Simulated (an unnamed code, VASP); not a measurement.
**SnTeSe: VASP beside the unnamed code**

Aim: how closely do two programs agree when they are given the same cell, functional and k mesh? Of the first pair: The structure shown is the start of the unnamed-code relaxation below; VASP solves that cell, so the two are compared at the walk's first step.

Calculated with the unnamed code; plane waves, with VASP 6.6.1 beside it; PBE.

## Step 1: The starting structure

The cell holds 3 atoms: 1 Sn, 1 Se and 1 Te. Cell: a = 4.192 Å, b = 4.192 Å, c = 30.000 Å, α = 90.0°, β = 90.0°, γ = 120.0°. Vacuum lies along c.

## Step 2: unnamed code: relaxation, PBE

The unnamed code runs on its PAW soft_1 files.

The two programs are compared at the cell with which this relaxation starts, whose forces are those of its first step.

The input, input.yaml:

```yaml
crystal:
  lattice:
    - [4.1922428927, 0.0, 0.0]
    - [-2.0961214463, 3.6305888439, 0.0]
    - [0.0, 0.0, 30.0]
  atoms:
    - { symbol: Sn, position: [0.0, 0.0, 0.3348244535] }
    - { symbol: Se, position: [0.3333333333, 0.6666666667, 0.3855190964] }
    - { symbol: Te, position: [0.6666666667, 0.3333333333, 0.2763231166] }
  periodic: [true, true, false]
kpoints:
  mp_grid: { grid: [12, 12, 1] }
hamiltonian:
  xc: pbe
  pseudopotentials: { kind: paw, paw: { folder: soft_1 } }
scf:
  occupations: { method: methfessel_paxton, width: 0.2 }
output:
  forces: true
  stress: true
  eigenvalues: true
relax:
  adjacent_minimum: "off"
  f_tol: 0.001
  max_steps: 60
```

Started as:

```
dft run input.yaml --threads 8 --pin off --max-ram 16384MiB --backend cpu --events-out ev --progress --plain --runs-dir out
```

Numbers of over 12 decimals in the logs are rounded to 6 here.

The log of the run:

```text
Warning: output.stress: scf.convergence.dr2_threshold = 1e-9 eV (the default of a walk held to its f_tol) is looser than the 3e-10 eV advised for a printed stress (1e-10 eV for each atom of the cell: 3). What an SCF threshold leaves in a stress goes as its square root, and in the free energy as the threshold itself, and one threshold admits the most on a small cell: [figures from the program's tests cut] Every solve  [...]
Engine: dft, x86_64-unknown-linux-gnu
Pseudopotentials: kind: paw
Pseudopotential: Sn, paw, valence charge 14, recommended cutoff 420 eV (normal), soft_1/Sn.paw
Pseudopotential: Se, paw, valence charge 16, recommended cutoff 420 eV (normal), soft_1/Se.paw
Pseudopotential: Te, paw, valence charge 16, recommended cutoff 420 eV (normal), soft_1/Te.paw
Functional definition: PBE
  parameter kappa = 0.804
  parameter beta = 0.066725
  exchange = pbe_x(kappa = kappa, mu = beta*pi^2/3)
  correlation = pbe_c(beta = beta)
Crystal: 3 atoms, lattice volume = 456.609 Å³
Basis set: ecut = 420 eV, 8783 PW (Γ), exchange–correlation on 60×60×432 points (8 copies of the dense FFT grid, shifted against one another)
Bands: 28, of which v1, the nominal top of the filled ones, is band 23 counted from 1 (22 counted from 0)
Symmetry: 6 space group operations
Space group: P3m1 (ITA 156), of the structure as read, at distance tolerance 7.7e-5 Å
k-points: 19 of 144 (time reversal used)
Non-local potential: Sn, projectors of the file, l = 0: 2, l = 1: 2, l = 2: 2, l = 3: 1
Non-local potential: Se, projectors of the file, l = 0: 2, l = 1: 2, l = 2: 3, l = 3: 1
Non-local potential: Te, projectors of the file, l = 0: 2, l = 1: 2, l = 2: 2, l = 3: 1
PAW form: soft (Blöchl's): semilocal exchange-correlation on the pseudo side does not see the compensation charge
PAW one-centre angular grid: Sn, 590 points (default); XC on 64 Gauss nodes
PAW one-centre angular grid: Se, 590 points (default); XC on 64 Gauss nodes
PAW one-centre angular grid: Te, 590 points (default); XC on 64 Gauss nodes
Initial density: superposition of atomic densities (neutral atoms: chi_scale 0, normalization atom)
Initial wavefunctions: pseudopotential atomic-orbital guess
Functional: x = pbe(κ = 0.804, μ = 0.219515), c = pbe(β = 0.066725)
iter 1 solved again at ethr=2.36e-3 eV; its pass at ethr=3.10e-3 eV (dr2=1.08e0 eV) is discarded
SCF iter   1: F=—  HF=-18474.077090 eV  |F-HF|=—  |Δ(HF+E_count)|=         —  Δρ=1.10e-2  dr2=1.09e0  ethr=2.36e-3  ⟨swp⟩=1.1  Hψ=4082  notcnv=0
preconditioner: auto → LDOS  [insulator: Δε(μ)=0.221 eV  Ē_g=8.716 eV  σ=0.200 eV  W_gap=0.80  n_scr=58 (ndim 8)  ℏωp=7.0 eV  f_vac=0.759  D(μ)=0.29/eV (n_scr^D=2)  ε∞_Penn≈1.6  β→1.0]
SCF iter   2: F=—  HF=-18474.910041 eV  |F-HF|=—  |Δ(HF+E_count)|=   8.33e-1  S|Δr|=    0.00e0  Δρ=1.65e-2  dr2=9.51e0  ethr=2.36e-3  ⟨swp⟩=4.7  Hψ=1545  notcnv=0  defer=5  recentre
SCF iter   3: F=—  HF=-18473.866490 eV  |F-HF|=—  |Δ(HF+E_count)|=    1.04e0  S|Δr|=    0.00e0  Δρ=4.69e-3  dr2=1.34e-1  ethr=2.36e-3  ⟨swp⟩=4.6  Hψ=1239  notcnv=0  defer=5
SCF iter   4: F=—  HF=-18473.848341 eV  |F-HF|=—  |Δ(HF+E_count)|=   1.81e-2  S|Δr|=    0.00e0  Δρ=8.02e-4  dr2=2.31e-2  ethr=2.91e-4  ⟨swp⟩=2.4  Hψ=856  notcnv=0  defer=5
SCF iter   5: F=—  HF=-18473.844694 eV  |F-HF|=—  |Δ(HF+E_count)|=   3.65e-3  S|Δr|=    0.00e0  Δρ=2.83e-4  dr2=6.18e-4  ethr=5.02e-5  ⟨swp⟩=2.9  Hψ=922  notcnv=0  defer=5
SCF iter   6: F=—  HF=-18473.844748 eV  |F-HF|=—  |Δ(HF+E_count)|=   5.40e-5  S|Δr|=    0.00e0  Δρ=1.24e-4  dr2=2.46e-4  ethr=1.34e-6  ⟨swp⟩=3.1  Hψ=1044  notcnv=0  defer=5
SCF iter   7: F=—  HF=-18473.844728 eV  |F-HF|=—  |Δ(HF+E_count)|=   2.01e-5  S|Δr|=    0.00e0  Δρ=3.42e-5  dr2=8.57e-6  ethr=5.34e-7  ⟨swp⟩=3.1  Hψ=922  notcnv=0  defer=5
SCF iter   8: F=—  HF=-18473.844670 eV  |F-HF|=—  |Δ(HF+E_count)|=   5.83e-5  S|Δr|=    0.00e0  Δρ=1.50e-5  dr2=1.49e-6  ethr=1.86e-8  ⟨swp⟩=2.9  Hψ=1063  notcnv=0  defer=5
[...]
SCF iter   3: F=—  HF=-18473.845029 eV  |F-HF|=—  |Δ(HF+E_count)|=   1.96e-4  S|Δr|=    0.00e0  Δρ=4.42e-4  dr2=1.01e-2  ethr=3.62e-6  ⟨swp⟩=3.9  Hψ=1208  notcnv=0  defer=5
SCF iter   4: F=—  HF=-18473.844046 eV  |F-HF|=—  |Δ(HF+E_count)|=   9.83e-4  S|Δr|=    0.00e0  Δρ=5.70e-5  dr2=1.96e-5  ethr=3.62e-6  ⟨swp⟩=2.1  Hψ=620  notcnv=0  defer=5
SCF iter   5: F=—  HF=-18473.843991 eV  |F-HF|=—  |Δ(HF+E_count)|=   5.49e-5  S|Δr|=    0.00e0  Δρ=2.23e-5  dr2=1.40e-6  ethr=4.27e-8  ⟨swp⟩=4.1  Hψ=982  notcnv=0  defer=5
SCF iter   6: F=-18473.843993 eV  HF=-18473.843993 eV  |F-HF|=1.01e-7  |Δ(HF+E_count)|=   1.31e-6  S|Δr|=    0.00e0  Δρ=4.43e-6  dr2=6.20e-8  ethr=1.38e-9  ⟨swp⟩=14.8  Hψ=3051  notcnv=0
SCF 2 converged in 6 iterations: F = -18473.843993 eV  dr2 = 6.20e-8
relax step   2: F+E_penalty+E_count = -18473.84399272 eV  Δ(F+E_penalty+E_count) = +6.788e-4 eV  max|allowed force component| = 1.190e-1 eV/Å  Δτ_max = 0.0320 Å  (6 SCF iters, dr2 threshold 6.36e-7 eV, rejected (line search))
[...]
relax step   3: F+E_penalty+E_count = -18473.84599200 eV  Δ(F+E_penalty+E_count) = -1.320e-3 eV  max|allowed force component| = 7.457e-3 eV/Å  Δτ_max = 0.0142 Å  (7 SCF iters, dr2 threshold 1.00e-7 eV, accepted)
[...]
relax step   4: F+E_penalty+E_count = -18473.84599596 eV  Δ(F+E_penalty+E_count) = -3.954e-6 eV  max|allowed force component| = 4.177e-3 eV/Å  Δτ_max = 0.0009 Å  (5 SCF iters, dr2 threshold 3.48e-9 eV, accepted)
[...]
relax step   5: F+E_penalty+E_count = -18473.84599678 eV  Δ(F+E_penalty+E_count) = -8.226e-7 eV  max|allowed force component| = 6.218e-5 eV/Å  Δτ_max = 0.0003 Å  (7 SCF iters, accepted)
SCF converged after 7 iterations
Stability not checked: this state was not tested for a lower state beside it, because cold or Methfessel-Paxton smearing, or corrected tetrahedra, fill the levels in a way that the test cannot read (fill_not_monotonic; see scf.lower_state_search)
Free energy (F): -18473.845997 eV
Harris-Foulkes:  -18473.845997 eV  (|F-HF|=8.00e-11)
Internal energy: -18473.852596 eV  (E = F + TS)
E sigma→0 (E₀):  -18473.847647 eV
Entropy (-TS):   0.006600 eV (2.200 meV/atom)
Fermi energy:    -5.659485 eV
Step filling:    the computed levels leave a gap of 0.2308 eV = 1.2 smearing widths at the electron count; against every level under it full and every level over it empty, smearing changes F+E_penalty+E_count by +2.598 meV and its σ→0 estimate by +0.948 meV
--- Per-component energies (eV) ---
  E_band       = -1378.456275
  E_kinetic    = 447.261276
  E_local      = -79085.554099  (includes V_loc(G=0)·N_el)
  E_nonlocal   = -143.534943
  E_hartree    = 39291.401549
  E_xc         = -330.536625
  E_vxc        = -268.722898  (∫ρ·V_xc dr)
  E_paw        = -11172.618880  (= ΣΔE_a)
  E_vpaw       = -910.709088  (= ΣTr[D̂ρ^β])
  E_aug_tail   = 0.000024  (compensation charges beyond the density's cutoff)
  E_ewald      = 32519.729103
  E_smearing   = 0.006600  (= −TS)
  E_closure    = -0.000000  (closes the sum)
  Σ components = -18473.845997   (vs F -18473.845997, Δ=0.00e0)
--- Forces (eV/Å), atoms counted from 1 ---
  atom   1  Sn     0.00000000    -0.00000000     0.00002395
  atom   2  Se     0.00000000     0.00000000    -0.00006263
  atom   3  Te    -0.00000000    -0.00000000     0.00003734
  max |Σ_I F_I| component: 1.34e-6 eV/Å
--- 2D stress c σ (N/m, compression-positive) ---
       -2.344242      -0.000000       0.000000
       -0.000000      -2.344242       0.000000
        0.000000       0.000000       0.000000
  P = ½ c Tr σ = -2.3442 N/m
--- Band table (eV; the first three rows and the last of 19) ---
  k-point 0: bands = [... 19 lower, -6.7464, -6.5224, -5.7777, -5.7777, -5.1952, -3.2987, -2.1930, -2.1930, ... 1 higher]
  k-point 1: bands = [... 19 lower, -6.8842, -6.5053, -6.1934, -5.7712, -4.8244, -2.9446, -2.2159, -2.0550, ... 1 higher]
  k-point 2: bands = [... 19 lower, -7.1922, -6.8920, -6.4342, -5.8008, -4.4931, -2.7584, -1.7092 (-1.7092°), -1.6208, ... 1 higher]
  k-point 18: bands = [... 19 lower, -8.9513, -8.6325, -6.4881, -6.3195, -4.5308, -1.3383, -0.6798, -0.4436, ... 1 higher]
  ° read free of the cell's end (the report's vacuum.weakly_bound_levels)
--- Relaxed structure (5 steps of the walk, 4 accepted, 0 SCFs on fresh bases) ---
  F+E_penalty+E_count = -18473.84599678 eV   max|allowed force component| = 6.218e-5 eV/Å
  cell:  # Å, volume = 456.6093 Å³
    - [4.192243, -2.8867722120937263e-11, 0.0]
    - [-2.096121, 3.630589, 0.0]
    - [0.0, 0.0, 30.0]
  atoms:
    - { symbol: Sn, position: [0, 0, 0.334773] }
    - { symbol: Se, position: [0.333333, 0.666667, 0.385071] }
    - { symbol: Te, position: [0.666667, 0.333333, 0.276823] }
```

Wall time 14 s (8 threads of AMD EPYC 7B13 (Zen 3), shared host); peak memory 1.2 GiB.

## Step 3: VASP: single point, PBE, start cell, pair 1

The same cell, functional, mesh and smearing now go to VASP, with its own data sets.

Lines of VASP's logs that name or quote its potential files are left out.

The input, INCAR:

```
SYSTEM = SnTeSe
PREC = Accurate
ENCUT = 400
EDIFF = 1E-06
NELM = 120
ISMEAR = 1
SIGMA = 0.2
LREAL = .FALSE.
ALGO = Normal
GGA = PE
NBANDS = 19
LORBIT = 11
LWAVE = .FALSE.
LCHARG = .FALSE.
ISIF = 2
LDIPOL = .TRUE.
IDIPOL = 3
DIPOL = 0.5 0.5 0.332
LVHAR = .TRUE.
LASPH = .TRUE.
GGA_COMPAT = .FALSE.
EFERMI = MIDGAP
NELMDL = -8
KPAR = 2
```

The input, POSCAR:

```
SnTeSe
1.0
    4.1922428927      0.0000000000      0.0000000000
   -2.0961214463      3.6305888439      0.0000000000
    0.0000000000      0.0000000000     30.0000000000
Sn Se Te
1 1 1
Direct
    0.0000000000      0.0000000000      0.3348244667
    0.3333333333      0.6666666667      0.3855191000
    0.6666666667      0.3333333333      0.2763231000
```

The input, KPOINTS:

```
Automatic mesh
0
Gamma
12 12 1
0 0 0
```

Potentials, in the order of the species: Sn_d, Se and Te (PBE family, release 64).

Started as:

```
mpirun -np 2 vasp_std
```

The log of the run:

```text
[banner, memory and clock lines left out]
running    2 mpi-ranks, on    1 nodes
 distrk:  each k-point on    1 cores,    2 groups
 distr:  one band on    1 cores,    1 groups

 POSCAR found type information on POSCAR SnSeTe
 POSCAR found :  3 types and       3 ions
 LDA part: xc-table for (Slater+PW92), standard interpolation
 POSCAR, INCAR and KPOINTS ok, starting setup
 FFT: planning ... GRIDC
 FFT: planning ... GRID_SOFT
 FFT: planning ... GRID
 WAVECAR not read
 entering main loop
       N       E                     dE             d eps       ncg     rms          rms(c)
DAV:   1     0.154075495308E+03    0.15408E+03   -0.89598E+03   874   0.800E+02
DAV:   2     0.581631247393E+01   -0.14826E+03   -0.14641E+03   950   0.201E+02
DAV:   3    -0.106601510374E+02   -0.16476E+02   -0.16376E+02   937   0.749E+01
DAV:   4    -0.111219545890E+02   -0.46180E+00   -0.46138E+00  1021   0.159E+01
DAV:   5    -0.111298330915E+02   -0.78785E-02   -0.78783E-02  1097   0.185E+00
DAV:   6    -0.111299278232E+02   -0.94732E-04   -0.94731E-04  1074   0.165E-01
DAV:   7    -0.111299315905E+02   -0.37674E-05   -0.37679E-05  1132   0.304E-02
DAV:   8    -0.111299316469E+02   -0.56353E-07   -0.55935E-07   879   0.380E-03    0.511E+00
DAV:   9    -0.109077970752E+02    0.22213E+00   -0.85003E-01   880   0.667E+00    0.313E+00
DAV:  10    -0.109088256768E+02   -0.10286E-02   -0.41378E-01   767   0.327E+00    0.105E+00
DAV:  11    -0.109005367383E+02    0.82889E-02   -0.11682E-01   876   0.153E+00    0.356E-01
DAV:  12    -0.108996918587E+02    0.84488E-03   -0.67871E-03   931   0.628E-01    0.228E-01
DAV:  13    -0.108997658019E+02   -0.73943E-04   -0.29154E-03   867   0.223E-01    0.967E-02
DAV:  14    -0.108997901310E+02   -0.24329E-04   -0.88180E-04   968   0.158E-01    0.336E-02
DAV:  15    -0.108998202734E+02   -0.30142E-04   -0.92188E-05   813   0.594E-02    0.122E-02
DAV:  16    -0.108998384835E+02   -0.18210E-04   -0.16439E-05   990   0.210E-02    0.817E-03
DAV:  17    -0.108998671070E+02   -0.28624E-04   -0.54377E-06   661   0.117E-02    0.466E-03
DAV:  18    -0.108998741998E+02   -0.70928E-05   -0.41377E-07   769   0.436E-03    0.191E-03
DAV:  19    -0.108998981160E+02   -0.23916E-04   -0.11358E-06   597   0.360E-03    0.158E-03
DAV:  20    -0.108999117921E+02   -0.13676E-04   -0.14552E-06   681   0.328E-03    0.143E-03
DAV:  21    -0.108999161485E+02   -0.43564E-05   -0.84090E-08   796   0.147E-03    0.618E-04
DAV:  22    -0.108999206459E+02   -0.44974E-05   -0.19204E-07   661   0.162E-03    0.595E-04
DAV:  23    -0.108999215805E+02   -0.93458E-06   -0.13095E-08   714   0.588E-04
   1 F= -.10899922E+02 E0= -.10901706E+02  d E =0.535464E-02
```

OUTCAR, selected parts (step 3):

```text
ion  position               nearest neighbor table
   1  0.000  0.000  0.335-   2 2.86   2 2.86   2 2.86   3 2.99   3 2.99   3 2.99
   2  0.333  0.667  0.386-   1 2.86   1 2.86   1 2.86
   3  0.667  0.333  0.276-   1 2.99   1 2.99   1 2.99

  LATTYP: Found a hexagonal cell.
 ALAT       =     4.1922428927
 C/A-ratio  =     7.1560739127

 Subroutine GETGRP returns: Found  6 space group operations
 (whereof  6 operations were pure point group operations)

The static configuration has the point symmetry C_3v.

 Found     19 irreducible k-points:

   k-points           NKPTS =     19   k-points in BZ     NKDIM =     19   number of bands    NBANDS=     19

   dimension x,y,z NGX =    28 NGY =   28 NGZ =  196
   dimension x,y,z NGXF=    56 NGYF=   56 NGZF=  392

   ENCUT  =  400.0 eV  29.40 Ry    5.42 a.u.   6.84  6.84 48.92*2*pi/ulx,y,z

   NELECT =      26.0000    total number of electrons

 k-points in reciprocal lattice and weights: Automatic mesh
   0.00000000  0.00000000  0.00000000       0.007
   0.08333333 -0.00000000  0.00000000       0.042
   0.16666667 -0.00000000  0.00000000       0.042
   0.25000000  0.00000000  0.00000000       0.042
   0.33333333 -0.00000000  0.00000000       0.042
   0.41666667 -0.00000000  0.00000000       0.042
   0.50000000  0.00000000  0.00000000       0.021
   0.08333333  0.08333333  0.00000000       0.042
   0.16666667  0.08333333  0.00000000       0.083
[...]
0.33333333  0.25000000  0.00000000       0.083
   0.33333333  0.33333333  0.00000000       0.014

 dipolmoment           0.000000      0.000000      0.034388 electrons x Angstroem

 average (electrostatic) potential at core
       1-110.6785       2 -61.3190       3 -97.2571

 E-fermi :  -3.5943

 k-point     1 :       0.0000    0.0000    0.0000
  band No.  band energies     occupation
    ...
      9      -4.6811      2.00000
     10      -4.6811      2.00000
     11      -4.5058      2.00000
     12      -3.7013      1.77754
     13      -3.7013      1.77754
     14      -3.1538     -0.00789
     15      -1.2360     -0.00000
     16      -0.1511     -0.00000
     17      -0.1511     -0.00000
     18       1.3543      0.00000
    ...

 k-point     2 :       0.0833   -0.0000    0.0000
  band No.  band energies     occupation
    ...
      9      -5.1101      2.00000
     10      -4.8150      2.00000
     11      -4.4885      2.00000
     12      -4.1227      2.00120
     13      -3.6996      1.76895
     14      -2.7840     -0.00000
     15      -0.8854     -0.00000
     16      -0.1747     -0.00000
     17      -0.0150     -0.00000
     18       1.4517      0.00000
    ...

 k-point     3 :       0.1667   -0.0000    0.0000
  band No.  band energies     occupation
    ...
      9      -5.8465      2.00000
     10      -5.1170      2.00000
     11      -4.8343      2.00000
     12      -4.4100      2.00000
     13      -3.7370      1.92909
     14      -2.4592     -0.00000
     15      -0.7112     -0.00000
     16       0.3241     -0.00000
     17       0.4159      0.00000
     18       1.6651      0.00000
    ...

  Total       -2.3625430     -2.3625430     -0.2982822     -0.0000000      0.0000000      0.0000000
  in kB       -8.2898283     -8.2898283     -1.0466301     -0.0000000      0.0000000      0.0000000
  external PRESSURE =      -5.8754289 kB  Pullay stress =       0.0000000 kB

  energy-cutoff  :      400.00
  volume of cell :      456.61
      direct lattice vectors                 reciprocal lattice vectors
     4.192242893  0.000000000  0.000000000     0.238535797  0.137718707  0.000000000
    -2.096121446  3.630588844  0.000000000     0.000000000  0.275437413  0.000000000
     0.000000000  0.000000000 30.000000000     0.000000000  0.000000000  0.033333333

 POSITION                                       TOTAL-FORCE (eV/Angst)
 -----------------------------------------------------------------------------------
      0.00000      0.00000     10.04473         0.000000      0.000000     -0.024687
     -0.00000      2.42039     11.56557        -0.000000      0.000000     -0.070045
      2.09612      1.21020      8.28969         0.000000      0.000000      0.094732
 -----------------------------------------------------------------------------------
    total drift:                                0.000000      0.000000     -0.001863

  FREE ENERGIE OF THE ION-ELECTRON SYSTEM (eV)
  ---------------------------------------------------
  free  energy   TOTEN  =       -10.8999215805 eV

  energy  without entropy=      -10.9052762155  energy(sigma->0) =      -10.90170646

 vacuum level on the upper side and lower side of the slab         2.243         1.834

 total charge
# of ion       s       p       d       tot
------------------------------------------
    1        1.098   0.912  10.038  12.047
    2        1.483   2.248   0.016   3.748
    3        1.394   1.945   0.020   3.359
--------------------------------------------------
tot          3.975   5.106  10.074  19.155

[... 3 further parts left out ...]
```

Methfessel-Paxton smearing is not meant for a cell with a gap.

## Step 4: Comparison

Known differences besides the potentials themselves: the unnamed code cuts the interaction across the vacuum, VASP repeats the sheet with a dipole correction (LDIPOL); the data sets hold 46 valence electrons in the unnamed code (on its PAW soft_1 files) and 26 in VASP; the cutoff is 420 eV in the unnamed code and 400 eV in VASP. Total energies have different zeros and are not compared.

Forces (eV/Å; atoms numbered as in POSCAR):

| atom | unnamed code x, y, z | VASP x, y, z |
| --- | --- | --- |
| Sn1 | 0.000, 0.000, -0.020 | 0.000, 0.000, -0.025 |
| Se2 | 0.000, 0.000, -0.081 | 0.000, 0.000, -0.070 |
| Te3 | 0.000, 0.000, 0.101 | 0.000, 0.000, 0.095 |

The forces differ by 4.3 meV/Å r.m.s., which is 10.8 % of the r.m.s. force of 0.040 eV/Å (both taken over all components). Where the cell holds vacuum, a pressure given here is an average over it and none of the material.

## Step 5: unnamed code: relaxation, PBE

This run makes the geometry at which the two programs are then compared.

The structure compared here is the end of the unnamed-code relaxation.

This is the run of step 2 again, met here at its other cell.

(Continued in part 2 of 2.)

[Lines on the potential files, build, host, timing and source positions are cut from VASP's logs without a mark.]

[Logs are printed without paths, hosts, clocks, repeated set-up lines and the standing remarks that a program may print on its own settings, such as how far it seeks lower states.]

[Hosts, paths, dates, database ids (printed as entryN), source tags and the programs' standing remarks are cut or masked in the printed files.]

[VASP runs that did not converge can be left out without a line of their own.]
